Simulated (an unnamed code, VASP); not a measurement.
# Cross-check of SnCl2 between VASP and the unnamed code

Aim: how closely do two programs agree when they are given the same cell, functional and k mesh? Of the first pair: The structure shown is the start of the unnamed-code relaxation below; VASP solves that cell, so the two are compared at the walk's first step.

Method: plane waves, with VASP 6.6.1 beside it; LDA, in the unnamed code.

## (1) The starting structure

The cell holds 9 atoms: 3 Sn and 6 Cl. Its edges and angles: a = 4.136 Å, b = 10.942 Å, c = 29.200 Å, α = 90.0°, β = 90.0°, γ = 79.1°. It derives from SnCl2. Vacuum lies along c.

## (2) the unnamed code: relaxation, LDA

The unnamed code runs on its default PAW (the set named soft_2) files.

The two programs are compared at the cell with which this relaxation starts, whose forces are those of its first step.

input.yaml reads:

```yaml
crystal:
  lattice:
    - [4.1358248817, 0.0, 0.0]
    - [2.0679124409, 10.7451882396, 0.0]
    - [0.0, 0.0, 29.2]
  atoms:
    - { symbol: Sn, position: [-0.0008121638, 0.0016243275, 0.3370864246] }
    - { symbol: Sn, position: [0.3341455232, 0.3317089536, 0.3478452551] }
    - { symbol: Sn, position: [0.66666667, 0.6666666599, 0.3424657758] }
    - { symbol: Cl, position: [0.9036559767, 0.1926880465, 0.3948320221] }
    - { symbol: Cl, position: [0.2144447868, 0.5711104264, 0.3962962401] }
    - { symbol: Cl, position: [0.548565621, 0.902868758, 0.3891458161] }
    - { symbol: Cl, position: [0.4296773313, 0.1406453374, 0.2900997144] }
    - { symbol: Cl, position: [0.7847676187, 0.4304647626, 0.2957856968] }
    - { symbol: Cl, position: [0.1188886369, 0.7622227262, 0.2886352904] }
  periodic: [true, true, false]
kpoints:
  mp_grid: { grid: [8, 8, 1] }
hamiltonian:
  xc: lda
scf:
  occupations: { method: fixed }
output:
  forces: true
  stress: true
  eigenvalues: true
  write_density: true
  write_potential: true
  elf: true
  volumetric_format: npy
relax:
  adjacent_minimum: "off"
  f_tol: 0.002
  max_steps: 120
  cell: { stress_2d_tol: 0.005 }
```

On the command line:

```sh
$ dft run input.yaml --threads 8 --pin off --max-ram 14336MiB --backend cpu --events-out ev --progress --plain --runs-dir out
```

Numbers of over 12 decimals in the logs are rounded to 6 here.

What it wrote:

```text
Warning: the atoms were moved onto the symmetric positions of the space group found under crystal.symmetry.tolerance 1.0e-5 (fractional; no operation is sought that the atoms, as they stand in a round, miss by more than twice it, and no atom is moved by as much as it), and the run uses the moved positions. Before a round's move an operation carried an atom to 3.80e-6 Å from where it should land, the largest such dist [...]
Engine: dft, x86_64-unknown-linux-gnu
Pseudopotentials: kind: paw
Pseudopotential: Sn, paw, valence charge 14, recommended cutoff 420 eV (normal), Sn.paw
Pseudopotential: Cl, paw, valence charge 7, recommended cutoff 420 eV (normal), Cl.paw
Functional definition: SPW92
  exchange = slater_x
  correlation = pw_c
Crystal: 9 atoms, lattice volume = 1297.654 Å³
Basis set: ecut = 420 eV, 25213 PW (Γ)
Bands: 51, of which v1, the nominal top of the filled ones, is band 42 counted from 1 (41 counted from 0)
Symmetry: 4 space group operations
Space group: C2/m (ITA 12), of the structure as read, at distance tolerance 1.1e-4 Å
k-points: 21 of 64
Non-local potential: Sn, projectors of the file, l = 0: 2, l = 1: 2, l = 2: 2, l = 3: 2
Non-local potential: Cl, projectors of the file, l = 0: 2, l = 1: 2, l = 2: 2
PAW form: soft (Blöchl's): semilocal exchange-correlation on the pseudo side does not see the compensation charge
PAW frozen core: Sn, regenerated for the run's functional, and the local potential with it (the file was generated under x = pbe(κ = 0.804, μ = 0.219515), c = pbe(β = 0.066725))
PAW frozen core: Cl, regenerated for the run's functional, and the local potential with it (the file was generated under x = pbe(κ = 0.804, μ = 0.219515), c = pbe(β = 0.066725))
PAW one-centre angular grid: Sn, 590 points (default); XC on 64 Gauss nodes
PAW one-centre angular grid: Cl, 110 points (default); XC on 64 Gauss nodes
Initial density: superposition of atomic densities (neutral atoms: chi_scale 0, normalization atom), corrected by the library's trained network
[...]
SCF iter   4: F=—  HF=-23910.920538 eV  |F-HF|=—  |Δ(HF+E_count)|=   1.51e-5  Δρ=4.21e-7  dr2=1.54e-9  ethr=8.79e-12  ⟨swp⟩=3.0  Hψ=2252  notcnv=0  defer=147
SCF iter   5: F=—  HF=-23910.920539 eV  |F-HF|=—  |Δ(HF+E_count)|=   9.68e-7  Δρ=8.33e-8  dr2=9.20e-11  ethr=1.83e-12  ⟨swp⟩=2.1  Hψ=1841  notcnv=0  defer=147
SCF iter   6: F=—  HF=-23910.920539 eV  |F-HF|=—  |Δ(HF+E_count)|=   2.24e-8  Δρ=3.06e-8  dr2=9.10e-12  ethr=1.09e-13 (applied; sched 1.00e-12)  ⟨swp⟩=3.5  Hψ=2395  notcnv=0  defer=147
SCF iter   7: F=-23910.920539 eV  HF=-23910.920539 eV  |F-HF|=8.37e-11  |Δ(HF+E_count)|=  6.55e-11  Δρ=5.03e-9  dr2=2.51e-13  ethr=1.00e-12  ⟨swp⟩=21.9  Hψ=9321  notcnv=0
SCF 12 converged in 7 iterations: F = -23910.920539 eV  dr2 = 2.51e-13
relax step  12: F+E_penalty+E_count = -23910.92053943 eV  Δ(F+E_penalty+E_count) = -3.985e-4 eV  max|allowed force component| = 1.589e-4 eV/Å  Δτ_max = 0.0000 Å  P = +0.001 N/m  Ω = 1313.876 Å³  fix = [c, alpha, beta]  reactions: c -0.000 N/m; alpha +0.000 N/m/rad  stress off target by 2.10e-3 N/m on what of the cell is left free  SCF on the basis re-selected at this cell (its energy is not comparable with the rows above)  (7 SCF iters)
basis re-selected at this cell: Δ(F+E_penalty+E_count) = -3.985e-4 eV, ΔP = +0.001 N/m vs the last step (what re-selecting the basis moved, of the pressure what is left beyond the Pulay correction that the steps carried, after the strain that the cell walked since its last selection, with what the two solves' SCF thresholds leave and, on support functions, any second-order correction that the steps lacked; it is no m [...]
WARN: The output density's exchange-correlation potential varies sharply where the density is thin. Do not read a vacuum level from v_tot or v_xc, or from such a field of the output density. On a cell that repeats whose density bears no net charge and no dipole along the vacuum's axis use v_es (v_loc + v_h of the components); under efield.dipole_correction with no amplitude use v_es + v_field, which holds any externa [...]
SCF converged after 7 iterations
Free energy (F): -23910.920539 eV
Harris-Foulkes:  -23910.920539 eV  (|F-HF|=8.37e-11)
Internal energy: -23910.920539 eV  (E = F + TS)
E sigma→0 (E₀):  -23910.920539 eV
Fermi energy:    -6.461191 eV
--- Per-component energies (eV) ---
  E_band       = -1459.333544
  E_kinetic    = 1521.662139
  E_local      = -89553.201289  (includes V_loc(G=0)·N_el)
  E_nonlocal   = 95.240383
  E_hartree    = 44263.875490
  E_xc         = -1773.493290
  E_vxc        = -1024.070468  (∫ρ·V_xc dr)
  E_paw        = -15718.956776  (= ΣΔE_a)
  E_vpaw       = -1026.715923  (= ΣTr[D̂ρ^β])
  E_aug_tail   = 0.000602  (compensation charges beyond the density's cutoff)
  E_ewald      = 37251.534556
  E_core_change = 2.417645  (= ΣΔE_core)
  E_smearing   = -0.000000  (= −TS)
  E_closure    = 0.000000  (closes the sum)
  Σ components = -23910.920539   (vs F -23910.920539, Δ=0.00e0)
--- Forces (eV/Å), atoms counted from 1 ---
  atom   1  Sn    -0.00000000    -0.00015890    -0.00004843
  atom   2  Sn     0.00000000     0.00015890     0.00004843
  atom   3  Sn     0.00000000     0.00000000     0.00000000
  atom   4  Cl     0.00000000     0.00000119    -0.00012085
  atom   5  Cl     0.00000000     0.00000660    -0.00011412
  atom   6  Cl    -0.00000000    -0.00002438    -0.00000058
  atom   7  Cl    -0.00000000    -0.00000119     0.00012085
  atom   8  Cl     0.00000000     0.00002438     0.00000058
  atom   9  Cl    -0.00000000    -0.00000660     0.00011412
  max |Σ_I F_I| component: 2.71e-20 eV/Å
--- 2D stress c σ (N/m, compression-positive) ---
       -0.000077       0.000000       0.000000
        0.000000       0.002096      -0.000000
        0.000000      -0.000000       0.000000
  P = ½ c Tr σ = 0.0010 N/m
--- Band table (eV; the first three rows and the last of 21) ---
  k-point 0: bands = [... 38 lower, -8.3071, -7.6461, -6.9280, -6.7560, -4.3376, -3.3805, -3.3333, -2.6813, ... 5 higher]
  k-point 1: bands = [... 38 lower, -8.3162, -7.5965, -6.9295, -6.7587, -4.3057, -3.4349, -3.2919, -2.7180, ... 5 higher]
  k-point 2: bands = [... 38 lower, -8.3342, -7.4784, -6.9340, -6.7707, -4.2157, -3.5092, -3.2637, -2.8242, ... 5 higher]
  k-point 20: bands = [... 38 lower, -8.2616, -7.2470, -7.1061, -6.5715, -3.3913, -3.1419, -2.5360, -2.4758, ... 5 higher]
  ° read free of the cell's end (the report's vacuum.weakly_bound_levels)
--- Relaxed structure (11 steps of the walk, 10 accepted, 1 SCFs on fresh bases) ---
  F+E_penalty+E_count = -23910.92053943 eV   max|allowed force component| = 1.589e-4 eV/Å   (the final SCF, on the basis selected at the relaxed cell)
  cell:  # Å, volume = 1313.8759 Å³
    - [4.096973, -9.532099756339275e-12, 0]
    - [2.048486, 10.982683, 0]
    - [0, 0, 29.2]
  atoms:
    - { symbol: Sn, position: [-0.00312615, 0.0062523, 0.324141] }
    - { symbol: Sn, position: [0.336459, 0.327081, 0.360791] }
    - { symbol: Sn, position: [0.666667, 0.666667, 0.342466] }
    - { symbol: Cl, position: [0.918723, 0.162553, 0.392208] }
    - { symbol: Cl, position: [0.209371, 0.581257, 0.398361] }
    - { symbol: Cl, position: [0.544212, 0.911575, 0.375945] }
    - { symbol: Cl, position: [0.414610, 0.170780, 0.292723] }
    - { symbol: Cl, position: [0.789121, 0.421758, 0.308986] }
    - { symbol: Cl, position: [0.123962, 0.752076, 0.286571] }
```

Elapsed: 94 s, on 8 threads of Intel Xeon 6975P-C (Granite Rapids), shared host; peak memory 3.8 GiB.

## (3) VASP: single point, LDA, start cell, pair 1

The same cell, functional (in two slightly different forms) and mesh now go to VASP, with its own data sets.

Lines of VASP's logs that name or quote its potential files are left out.

INCAR reads:

```
SYSTEM = SnCl2
PREC = Accurate
ENCUT = 400
EDIFF = 1E-06
NELM = 120
ISMEAR = 0
SIGMA = 0.01
LREAL = .FALSE.
ALGO = Normal
GGA = CA
NBANDS = 52
LORBIT = 11
LWAVE = .FALSE.
LCHARG = .FALSE.
ISIF = 2
LDIPOL = .TRUE.
IDIPOL = 3
DIPOL = 0.5 0.5 0.342
LVHAR = .TRUE.
LASPH = .TRUE.
GGA_COMPAT = .FALSE.
EFERMI = MIDGAP
NELMDL = -8
KPAR = 2
```

POSCAR reads:

```
SnCl2
1.0
    4.1358250000      0.0000000000      0.0000000000
    2.0679120000     10.7451880000      0.0000000000
    0.0000000000      0.0000000000     29.2000000000
Sn Cl
3 6
Direct
    0.9991878227      0.0016243550      0.3370864041
    0.3341454456      0.3317089473      0.3478452055
    0.6666667318      0.6666666977      0.3424657877
    0.9036560133      0.1926880200      0.3948319521
    0.2144446838      0.5711105287      0.3962962671
    0.5485657555      0.9028687074      0.3891458562
    0.4296772549      0.1406452823      0.2900996575
    0.7847677080      0.4304646880      0.2957857534
    0.1188885379      0.7622228666      0.2886353425
```

KPOINTS reads:

```
Automatic mesh
0
Gamma
8 8 1
0 0 0
```

The projector-augmented-wave data sets are Sn_d and Cl (LDA family, release 64).

On the command line:

```sh
$ mpirun -np 2 vasp_std
```

What it wrote:

```text
[banner, memory and clock lines left out]
running    2 mpi-ranks, on    1 nodes
 distrk:  each k-point on    1 cores,    2 groups
 distr:  one band on    1 cores,    1 groups

 POSCAR found type information on POSCAR SnCl
 POSCAR found :  2 types and       9 ions
 LDA part: xc-table for (Slater(with rela. corr.)+CA(PZ))
 , standard interpolation
 POSCAR, INCAR and KPOINTS ok, starting setup
 FFT: planning ... GRIDC
 FFT: planning ... GRID_SOFT
 FFT: planning ... GRID
 WAVECAR not read
 entering main loop
       N       E                     dE             d eps       ncg     rms          rms(c)
DAV:   1     0.701492254941E+03    0.70149E+03   -0.28693E+04  2656   0.985E+02
DAV:   2     0.108560729082E+03   -0.59293E+03   -0.58258E+03  3084   0.247E+02
DAV:   3    -0.289376078445E+02   -0.13750E+03   -0.13597E+03  2624   0.125E+02
DAV:   4    -0.361142261079E+02   -0.71766E+01   -0.71073E+01  2632   0.374E+01
DAV:   5    -0.363231659340E+02   -0.20894E+00   -0.20844E+00  2700   0.678E+00
DAV:   6    -0.363310792893E+02   -0.79134E-02   -0.79120E-02  2916   0.133E+00
DAV:   7    -0.363313095889E+02   -0.23030E-03   -0.23030E-03  2952   0.209E-01
DAV:   8    -0.363313212722E+02   -0.11683E-04   -0.11683E-04  3064   0.405E-02    0.997E+00
DAV:   9    -0.350089099197E+02    0.13224E+01   -0.23014E+00  3012   0.805E+00    0.627E+00
DAV:  10    -0.349450207615E+02    0.63889E-01   -0.69476E-01  2676   0.327E+00    0.209E+00
DAV:  11    -0.349320101479E+02    0.13011E-01   -0.11573E-01  2560   0.183E+00    0.476E-01
DAV:  12    -0.349310944071E+02    0.91574E-03   -0.79839E-03  2532   0.502E-01    0.149E-01
DAV:  13    -0.349316057651E+02   -0.51136E-03   -0.10818E-03  2924   0.128E-01    0.876E-02
DAV:  14    -0.349321935965E+02   -0.58783E-03   -0.24208E-04  2804   0.725E-02    0.298E-02
[...]
DAV:  18    -0.349331496713E+02   -0.18372E-03   -0.25173E-05  2136   0.117E-02    0.374E-03
DAV:  19    -0.349332687735E+02   -0.11910E-03   -0.20956E-05  2092   0.937E-03    0.250E-03
DAV:  20    -0.349332878474E+02   -0.19074E-04   -0.13100E-06  1912   0.356E-03    0.171E-03
DAV:  21    -0.349333043786E+02   -0.16531E-04   -0.10564E-06  1788   0.285E-03    0.114E-03
DAV:  22    -0.349333092430E+02   -0.48644E-05   -0.22657E-07  1676   0.141E-03    0.946E-04
DAV:  23    -0.349333112903E+02   -0.20473E-05   -0.10119E-07  1560   0.109E-03    0.230E-04
DAV:  24    -0.349333129925E+02   -0.17022E-05   -0.12014E-07  1568   0.973E-04    0.280E-04
DAV:  25    -0.349333136039E+02   -0.61141E-06   -0.35164E-08  1400   0.728E-04
   1 F= -.34933314E+02 E0= -.34933314E+02  d E =0.000000E+00
```

(Part 1 of 2 ends here.)

[Lines on the potential files, build, host, timing and source positions are cut from VASP's logs without a mark.]

[Logs are printed without paths, hosts, clocks, repeated set-up lines and the standing remarks that a program may print on its own settings, such as how far it seeks lower states.]

[Hosts, paths, dates, database ids (printed as entryN), source tags and the programs' standing remarks are cut or masked in the printed files.]

[VASP runs that did not converge can be left out without a line of their own.]
